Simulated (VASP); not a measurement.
# Cu2B (Fd-3m) in VASP: further runs, part 2 of 2

VASP 6.6.1.

## (3) Band structure, PBE

POSCAR

```
Cu2B
1.0
    0.0000000000      3.2834700000      3.2834700000
    3.2834700000      0.0000000000      3.2834700000
    3.2834700000      3.2834700000      0.0000000000
Cu B
4 2
Direct
    0.1250000000      0.1250000000      0.1250000000
    0.6250000000      0.1250000000      0.1250000000
    0.1250000000      0.1250000000      0.6250000000
    0.1250000000      0.6250000000      0.1250000000
    0.5000000000      0.5000000000      0.5000000000
    0.7500000000      0.7500000000      0.7500000000
```

INCAR.step1

```
PREC = Accurate
ENCUT = 900
EDIFF = 1E-6
ISMEAR = -1
SIGMA = 0.05
LREAL = False
LASPH = True
NELM = 100
ALGO = Fast
ISIF = 2
LWAVE = False
LCHARG = True
LMAXMIX = 4
GGA = PE
NBANDS = 34
```

KPOINTS.step1

```
regular mesh
0
Gamma
  5 5 5
```

INCAR.step2

```
PREC = Accurate
ENCUT = 900
EDIFF = 1E-6
ISMEAR = 0
SIGMA = 0.05
LREAL = False
LASPH = True
NELM = 100
ALGO = Fast
ISIF = 2
LWAVE = False
LCHARG = False
LMAXMIX = 4
GGA = PE
NBANDS = 34
ICHARG = 11
```

KPOINTS.step2

```
path GXWKGLUWLK,UX
15
line-mode
reciprocal
 0.0000000000  0.0000000000  0.0000000000  G
 0.5000000000  0.0000000000  0.5000000000  X

 0.5000000000  0.0000000000  0.5000000000  X
 0.5000000000  0.2500000000  0.7500000000  W

 0.5000000000  0.2500000000  0.7500000000  W
 0.3750000000  0.3750000000  0.7500000000  K

 0.3750000000  0.3750000000  0.7500000000  K
 0.0000000000  0.0000000000  0.0000000000  G

 0.0000000000  0.0000000000  0.0000000000  G
 0.5000000000  0.5000000000  0.5000000000  L

 0.5000000000  0.5000000000  0.5000000000  L
 0.6250000000  0.2500000000  0.6250000000  U

 0.6250000000  0.2500000000  0.6250000000  U
 0.5000000000  0.2500000000  0.7500000000  W

 0.5000000000  0.2500000000  0.7500000000  W
 0.5000000000  0.5000000000  0.5000000000  L

 0.5000000000  0.5000000000  0.5000000000  L
 0.3750000000  0.3750000000  0.7500000000  K

 0.6250000000  0.2500000000  0.6250000000  U
 0.5000000000  0.0000000000  0.5000000000  X
```

Potentials or basis: VASP PAW PBE potentials, release 64 (Cu, B).

Command:

```sh
$ cat potpaw_PBE.64/Cu/POTCAR potpaw_PBE.64/B/POTCAR > POTCAR
$ cp INCAR.step1 INCAR
$ cp KPOINTS.step1 KPOINTS
$ mpirun -np 1 vasp_std > vasp.out
$ cp INCAR.step2 INCAR
$ cp KPOINTS.step2 KPOINTS
$ mpirun -np 1 vasp_std > vasp.out
```

OUTCAR:

```text
PREC = Accurate
   ENCUT = 900
   EDIFF = 1E-6
   ISMEAR = 0
   LREAL = False
   LASPH = True
   NELM = 100
   ISIF = 2
   GGA = PE
   ICHARG = 11

 ion  position               nearest neighbor table
   1  0.125  0.125  0.125-   2 2.32   3 2.32   4 2.32   3 2.32   4 2.32   2 2.32
   2  0.625  0.125  0.125-   1 2.32   3 2.32   4 2.32   1 2.32   3 2.32   4 2.32
   3  0.125  0.125  0.625-   1 2.32   1 2.32   2 2.32   4 2.32   4 2.32   2 2.32
   4  0.125  0.625  0.125-   1 2.32   3 2.32   1 2.32   2 2.32   3 2.32   2 2.32
[... 1094 lines left out ...]
  -------------------------------------------------------------------------------------
  Total       -0.6359648     -0.6359648     -0.6359648     -0.0000000      0.0000000     -0.0000000
  in kB      -14.3917807    -14.3917807    -14.3917807     -0.0000000      0.0000000     -0.0000000
  external PRESSURE =     -14.3917807 kB  Pullay stress =       0.0000000 kB

 VOLUME and BASIS-vectors are now :
 -----------------------------------------------------------------------------
  energy-cutoff  :      900.00
  volume of cell :       70.80
      direct lattice vectors                 reciprocal lattice vectors
     0.000000000  3.283470000  3.283470000    -0.152277925  0.152277925  0.152277925
     3.283470000  0.000000000  3.283470000     0.152277925 -0.152277925  0.152277925
     3.283470000  3.283470000  0.000000000     0.152277925  0.152277925 -0.152277925

 POSITION                                       TOTAL-FORCE (eV/Angst)
 -----------------------------------------------------------------------------------
      0.82087      0.82087      0.82087        -0.000000     -0.000000     -0.000000
      0.82087      2.46260      2.46260        -0.000000      0.000000     -0.000000
      2.46260      2.46260      0.82087         0.000000     -0.000000     -0.000000
      2.46260      0.82087      2.46260        -0.000000      0.000000     -0.000000
      3.28347      3.28347      3.28347        -0.000000     -0.000000     -0.000000
      4.92521      4.92521      4.92521         0.000000      0.000000      0.000000
 -----------------------------------------------------------------------------------
    total drift:                                0.000000      0.000000      0.000000

  FREE ENERGIE OF THE ION-ELECTRON SYSTEM (eV)
  ---------------------------------------------------
  free  energy   TOTEN  =       -21.9221179043 eV

  energy  without entropy=      -21.9200921078  energy(sigma->0) =      -21.92110501
```

OUTCAR.step1:

```text
PREC = Accurate
   ENCUT = 900
   EDIFF = 1E-6
   ISMEAR = -1
   LREAL = False
   LASPH = True
[... 593 lines left out ...]
      2.46260      0.82087      2.46260        -0.000000     -0.000000     -0.000000
      3.28347      3.28347      3.28347        -0.000000      0.000000     -0.000000
      4.92521      4.92521      4.92521         0.000000     -0.000000      0.000000
 -----------------------------------------------------------------------------------
    total drift:                                0.000000      0.000000      0.000000

  FREE ENERGIE OF THE ION-ELECTRON SYSTEM (eV)
  ---------------------------------------------------
  free  energy   TOTEN  =       -21.1650827646 eV

  energy  without entropy=      -21.1539095168  energy(sigma->0) =      -21.15949614
```

Wall time 16 min (1 thread of AMD EPYC 7R13 (Zen 3), shared host); peak memory 0.73 GiB.

What came out:

| Item | Value |
| --- | --- |
| Band gap along the path | none (metal or under the smearing width) |

Levels at the corners of the path, in eV from the Fermi level:
```
point  band 21  band 22  band 23  band 24  band 25  band 26  band 27  band 28  band 29  band 30
    Γ    -1.17    -1.17    -0.79    -0.79    -0.79     1.09     1.17     1.17     1.17     1.25
    X    -2.07    -2.07    -1.54    -1.54    -0.75    -0.75     3.73     3.73     3.93     3.93
    X    -2.07    -2.07    -1.54    -1.54    -0.75    -0.75     3.73     3.73     3.93     3.93
    W    -1.83    -1.83    -1.79    -1.79     1.07     1.07     1.23     1.23     4.34     4.34
    W    -1.83    -1.83    -1.79    -1.79     1.07     1.07     1.23     1.23     4.34     4.34
    K    -2.05    -1.89    -1.78    -1.39    -0.71     0.93     2.14     2.91     3.26     4.63
    K    -2.05    -1.89    -1.78    -1.39    -0.71     0.93     2.14     2.91     3.26     4.63
    Γ    -1.17    -1.17    -0.79    -0.79    -0.79     1.09     1.17     1.17     1.17     1.25
    Γ    -1.17    -1.17    -0.79    -0.79    -0.79     1.09     1.17     1.17     1.17     1.25
    L    -2.06    -1.17    -1.07    -0.74    -0.74    -0.11     1.69     1.69     3.06     4.14
    L    -2.06    -1.17    -1.07    -0.74    -0.74    -0.11     1.69     1.69     3.06     4.14
    U    -2.05    -1.89    -1.78    -1.39    -0.71     0.93     2.14     2.91     3.26     4.63
    U    -2.05    -1.89    -1.78    -1.39    -0.71     0.93     2.14     2.91     3.26     4.63
    W    -1.83    -1.83    -1.79    -1.79     1.07     1.07     1.23     1.23     4.34     4.34
    W    -1.83    -1.83    -1.79    -1.79     1.07     1.07     1.23     1.23     4.34     4.34
    L    -2.06    -1.17    -1.07    -0.74    -0.74    -0.11     1.69     1.69     3.06     4.14
    L    -2.06    -1.17    -1.07    -0.74    -0.74    -0.11     1.69     1.69     3.06     4.14
    K    -2.05    -1.89    -1.78    -1.39    -0.71     0.93     2.14     2.91     3.26     4.63
    U    -2.05    -1.89    -1.78    -1.39    -0.71     0.93     2.14     2.91     3.26     4.63
    X    -2.07    -2.07    -1.54    -1.54    -0.75    -0.75     3.73     3.73     3.93     3.93
```

Caveat: the log is that of the step along the path at fixed density, whose energy, stress, charges and moments have no meaning.
